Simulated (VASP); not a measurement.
Computed with PBE GGA, VASP's PBE PAW potentials (set 64) (plane waves; VASP).

VASP ran on this input.

### POSCAR
```
Cu
1.0
  0.0000000000   1.7777620000   1.7797720000
  1.7966010000   0.0000000000   1.7797720000
  1.7966010000   1.7777620000   0.0000000000
Cu
1
direct
  0.0000000000   0.0000000000   0.0000000000
```

### KPOINTS
```
Automatic mesh
0
Gamma
16 16 16
0 0 0
```

### INCAR
```
# general
SYSTEM  = Cu
PREC    = Accurate
ENCUT   = 520
LREAL   = .FALSE.
LASPH   = .TRUE.

# electronic loop
EDIFF   = 1E-6
NELM    = 100
ALGO    = Normal
LMAXMIX = 4

# smearing
ISMEAR  = 1
SIGMA   = 0.1

# functional
GGA     = PE

# ions
ISIF    = 2

# output
LWAVE   = .FALSE.
LCHARG  = .FALSE.
```

POTCAR, in this order: Cu_pv (PBE.64 set). Program: vasp_std.

The resulting files:

**OSZICAR**
```
       N       E                     dE             d eps       ncg     rms          rms(c)
DAV:   1     0.125022004167E+03    0.12502E+03   -0.12069E+04 15816   0.210E+03
DAV:   2    -0.224966135144E+01   -0.12727E+03   -0.12117E+03 15180   0.462E+02
DAV:   3    -0.460250802308E+01   -0.23528E+01   -0.23371E+01 16224   0.772E+01
DAV:   4    -0.462896792287E+01   -0.26460E-01   -0.26456E-01 16548   0.765E+00
DAV:   5    -0.462966540803E+01   -0.69749E-03   -0.69748E-03 16224   0.125E+00    0.928E+00
DAV:   6    -0.414920893285E+01    0.48046E+00   -0.63166E+00 15268   0.638E+01    0.965E+00
DAV:   7    -0.374642980435E+01    0.40278E+00   -0.12362E+00 15384   0.276E+01    0.223E+00
DAV:   8    -0.373785004599E+01    0.85798E-02   -0.14933E-02 16476   0.206E+00    0.600E-01
DAV:   9    -0.373564448470E+01    0.22056E-02   -0.22436E-03 18536   0.106E+00    0.942E-02
DAV:  10    -0.373564576921E+01   -0.12845E-05   -0.10538E-04 15828   0.187E-01    0.240E-02
DAV:  11    -0.373564560021E+01    0.16899E-06   -0.16364E-06 13900   0.233E-02
   1 F= -.37356456E+01 E0= -.37356278E+01  d E =-.533327E-04
```

**OUTCAR**
```
------------------------ aborting loop because EDIFF is reached ----------------------------------------
  FORCE on cell =-STRESS in cart. coord.  units (eV):
  Direction    XX          YY          ZZ          XY          YZ          ZX
  --------------------------------------------------------------------------------------
  Total        0.3853411      0.4441405      0.4400489      0.0000000     -0.0000000      0.0000000
  in kB       54.3045642     62.5909146     62.0143086      0.0000000     -0.0000000      0.0000000
  external PRESSURE =      59.6365958 kB  Pullay stress =       0.0000000 kB
  volume of cell :       11.37
      direct lattice vectors                 reciprocal lattice vectors
     0.000000000  1.777762000  1.779772000    -0.278303307  0.281252496  0.280934861
     1.796601000  0.000000000  1.779772000     0.278303307 -0.281252496  0.280934861
     1.796601000  1.777762000  0.000000000     0.278303307  0.281252496 -0.280934861
 POSITION                                       TOTAL-FORCE (eV/Angst)
 -----------------------------------------------------------------------------------
      0.00000      0.00000      0.00000         0.000000      0.000000      0.000000
 -----------------------------------------------------------------------------------
    total drift:                               -0.000000     -0.000000     -0.000000
  FREE ENERGIE OF THE ION-ELECTRON SYSTEM (eV)
  ---------------------------------------------------
  free  energy   TOTEN  =        -3.7356456002 eV

  energy  without entropy=       -3.7355922675  energy(sigma->0) =       -3.73562782
```
(Selected blocks of OUTCAR.)

**OUTCAR**
```
 val. band max:        7.3206723944   @ k =   0.1875  -0.3125   0.1250

 cond. band min:       7.3369066169   @ k =   0.5000   0.1875   0.0625


 Fermi energy:         7.3230524642

 k-point     1 :       0.0000    0.0000    0.0000
  band No.  band energies     occupation
      1     -62.6498      2.00000
      2     -62.6489      2.00000
      3     -62.6489      2.00000
      4      -2.3406      2.00000
      5       4.1932      2.00000
      6       4.2419      2.00000
      7       4.2476      2.00000
      8       5.0817      2.00000
      9       5.1343      2.00000
     10      30.4395      0.00000
     11      33.3363      0.00000
     12      33.3878      0.00000

 k-point     2 :       0.0625   -0.0000    0.0000
  band No.  band energies     occupation
      1     -62.6537      2.00000
      2     -62.6503      2.00000
      3     -62.6500      2.00000
      4      -2.1940      2.00000
      5       4.1851      2.00000
      6       4.2488      2.00000
      7       4.2737      2.00000
      8       5.0712      2.00000
      9       5.1216      2.00000
     10      29.5935      0.00000
     11      31.7329      0.00000
     12      32.8777      0.00000

 k-point     3 :       0.1250   -0.0000    0.0000
  band No.  band energies     occupation
      1     -62.6669      2.00000
      2     -62.6519      2.00000
      3     -62.6515      2.00000
      4      -1.7610      2.00000
      5       4.1070      2.00000
      6       4.3116      2.00000
      7       4.3453      2.00000
      8       5.0545      2.00000
      9       5.0987      2.00000
     10      26.6521      0.00000
     11      31.1230      0.00000
     12      32.0704      0.00000

 k-point     4 :       0.1875    0.0000    0.0000
  band No.  band energies     occupation
      1     -62.6872      2.00000
      2     -62.6550      2.00000
      3     -62.6543      2.00000
      4      -1.0650      2.00000
      5       4.0037      2.00000
      6       4.3723      2.00000
...
```

The crystal is Cu in the fcc structure, with the lattice slightly strained to face-centred orthorhombic. The cell was not relaxed at this level. The run is one of a series of settings (ENCUT = 520, POTCAR Cu_pv (PBE.64 set) against the base run), some of them coarse on purpose.
